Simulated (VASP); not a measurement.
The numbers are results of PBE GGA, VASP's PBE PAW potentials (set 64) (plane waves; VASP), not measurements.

A VASP calculation is set up with these files.

POSCAR:
```
Rb
2.8372250
 -1.0000000230   1.0000000230   1.0000000230
  1.0000000230  -1.0000000230   1.0000000230
  1.0000000230   1.0000000230  -1.0000000230
Rb
1
direct
  0.0000000000   0.0000000000   0.0000000000
```

**INCAR**
```
SYSTEM = Rb
PREC = Accurate
ENCUT = 520
EDIFF = 1E-7
NELM = 100
ALGO = Normal
LREAL = .FALSE.
LASPH = .TRUE.
ISMEAR = 0
SIGMA = 0.05
GGA = PE
LMAXMIX = 4
LWAVE = .FALSE.
LCHARG = .FALSE.
LORBIT = 11
ICHARG = 11
```

KPOINTS:
```
k-points along high-symmetry lines
15
Line-mode
Reciprocal
  0.000000   0.000000   0.000000 ! GAMMA
  0.500000  -0.500000   0.500000 ! H

  0.500000  -0.500000   0.500000 ! H
  0.000000  -0.000000   0.500000 ! N

  0.000000  -0.000000   0.500000 ! N
  0.000000   0.000000   0.000000 ! GAMMA

  0.000000   0.000000   0.000000 ! GAMMA
  0.250000   0.250000   0.250000 ! P

  0.250000   0.250000   0.250000 ! P
  0.500000  -0.500000   0.500000 ! H

  0.250000   0.250000   0.250000 ! P
  0.000000  -0.000000   0.500000 ! N
```

POTCAR, in this order: Rb_sv (PBE.64 set). Program: vasp_std. Read from the step before: CHGCAR.

What VASP printed:

File OUTCAR:
```
 ion  position               nearest neighbor table
   1  0.000  0.000  0.000-
  LATTYP: Found a body centered cubic cell.
 ALAT       =     5.6744501306
 Subroutine PRICEL returns:
 Original cell was already a primitive cell.
 Subroutine GETGRP returns: Found 48 space group operations
The static configuration has the point symmetry O_h .
The dynamic configuration has the point symmetry O_h .
 Subroutine INISYM returns: Found 48 space group operations
   k-points           NKPTS =     90   k-points in BZ     NKDIM =     90   number of bands    NBANDS=      8
   number of dos      NEDOS =    301   number of ions     NIONS =      1
   total plane-waves  NPLWV =  64000
   dimension x,y,z NGX =    40 NGY =   40 NGZ =   40
   dimension x,y,z NGXF=    80 NGYF=   80 NGZF=   80
   ions per type =               1
   PREC   = accura    normal or accurate (medium, high low for compatibility)
   ISTART =      0    job   : 0-new  1-cont  2-samecut
   ICHARG =     11    charge: 1-file 2-atom 10-const
   ISPIN  =      1    spin polarized calculation?
   LNONCOLLINEAR =      F non collinear calculations
   LSORBIT =      F    spin-orbit coupling
   INIWAV =      1    electr: 0-lowe 1-rand  2-diag
   ENCUT  =  520.0 eV  38.22 Ry    6.18 a.u.   9.14  9.14  9.14*2*pi/ulx,y,z
   NELM   =    100;   NELMIN=  2; NELMDL= -5     # of ELM steps
...
```

OSZICAR:
```
       N       E                     dE             d eps       ncg     rms          rms(c)
DAV:   1     0.476447093011E+02    0.47645E+02   -0.33638E+03  1440   0.818E+02
DAV:   2     0.151077969101E+01   -0.46134E+02   -0.44483E+02  1664   0.133E+02
DAV:   3    -0.989620758765E+00   -0.25004E+01   -0.24972E+01  1832   0.377E+01
DAV:   4    -0.107151317583E+01   -0.81892E-01   -0.81852E-01  2304   0.543E+00
DAV:   5    -0.107236261438E+01   -0.84944E-03   -0.84943E-03  2080   0.426E-01
DAV:   6    -0.107237268518E+01   -0.10071E-04   -0.10071E-04  2432   0.296E-02
DAV:   7    -0.107237269647E+01   -0.11280E-07   -0.11299E-07  2128   0.142E-03
   1 F= -.10723727E+01 E0= -.10718535E+01  d E =-.103844E-02
```

### OUTCAR
```
 val. band max:        0.3843942682   @ k =   0.1071  -0.1071   0.5000

 cond. band min:       0.4428423095   @ k =   0.0893   0.0893   0.4107



 k-point     1 :       0.0000    0.0000    0.0000
  band No.  band energies     occupation
      1     -28.9016      2.00000
      2     -12.9443      2.00000
      3     -12.9443      2.00000
      4     -12.9443      2.00000
      5      -1.9636      2.00000
      6       3.6785      0.00000
      7       3.6785      0.00000
      8       3.6785      0.00000

 k-point     2 :       0.0357   -0.0357    0.0357
  band No.  band energies     occupation
      1     -28.9015      2.00000
      2     -12.9459      2.00000
      3     -12.9450      2.00000
      4     -12.9450      2.00000
      5      -1.9335      2.00000
      6       3.6421      0.00000
      7       3.6421      0.00000
      8       3.6973      0.00000

 k-point     3 :       0.0714   -0.0714    0.0714
  band No.  band energies     occupation
      1     -28.9012      2.00000
      2     -12.9505      2.00000
      3     -12.9474      2.00000
      4     -12.9474      2.00000
      5      -1.8436      2.00000
      6       3.5467      0.00000
      7       3.5467      0.00000
      8       3.7537      0.00000

 k-point     4 :       0.1071   -0.1071    0.1071
  band No.  band energies     occupation
      1     -28.9008      2.00000
      2     -12.9576      2.00000
      3     -12.9512      2.00000
      4     -12.9512      2.00000
      5      -1.6959      2.00000
      6       3.4213      0.00000
      7       3.4213      0.00000
      8       3.7756      0.00000

 k-point     5 :       0.1429   -0.1429    0.1429
  band No.  band energies     occupation
      1     -28.9001      2.00000
      2     -12.9664      2.00000
      3     -12.9564      2.00000
      4     -12.9564      2.00000
      5      -1.4933      2.00000
      6       3.2933      0.00000
      7       3.2933      0.00000
      8       3.3804      0.00000
...
```

The density is held fixed in this step, so its total energy and stress have no physical meaning. The occupations and the band edges printed come from filling the k-points along the lines alone, not a full mesh: they give neither the true Fermi level nor a gap, as Rb is a metal.

The compound is Rb in the bcc structure. It was relaxed first.
